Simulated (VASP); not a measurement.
Consider the following.

```
CELL_PARAMETERS angstrom
      2.06047    -3.61002     0.00000
      2.06047     3.61002     0.00000
      0.00000     0.00000     5.90046
ATOMIC_POSITIONS crystal
  Mn 0.00000 0.00000 0.50000
  Mn 0.00000 0.00000 0.00000
  Sb 0.33333 0.66667 0.25000
  Sb 0.67695 0.34362 0.75000
```
Starting moments (μB, in the order of the record's atoms Mn Mn Sb Sb): 3.6 3.6 0.0 0.0.

Level of theory: PBE GGA, VASP's PBE PAW potentials (set 64) (plane waves; VASP). Run with 400 eV cut-off, 2×2×1 Γ-centred mesh, first-order Methfessel-Paxton smearing of 0.10 eV, potentials Mn_pv Sb.

Gaps are read on the run's mesh, which can miss a band edge. The moments were started parallel, and other spin orders were not tried in this run. Unless said otherwise, spin-orbit coupling is left out, though it shifts the bands of the heavy elements here.

**Question.** What does the run give for the cell moment, energy per atom (σ→0), pressure, largest force, band gap (on the k-mesh) with the smallest direct gap where there is one?

**Answer.** 
- band gap (on the k-mesh) = none (metal, semimetal or under 0.01 eV)
- cell moment = 6.50 μB
- energy per atom (σ→0) = -6.682 eV/atom
- pressure = -7.91 GPa
- largest force = 0.181 eV/Å

**Question.** Give the moment on each site (PAW-sphere projection).

**Answer.** 
```csv
site,moment (μB)
Mn1,3.35
Mn2,3.35
Sb3,-0.10
Sb4,-0.10
```

Total energies compare only between runs with the same potentials, cut-off and functional.

The compound is MnSb in the NiAs type structure. The cell was not relaxed at this level, atoms are displaced from their ideal sites. The k-mesh is coarse (spacing up to 1.06 per Å, 2π included), so the numbers may not be converged in it. The run is one of a series of settings (KPOINTS 2×2×1 Γ-centred mesh against the base run), some of them coarse on purpose.
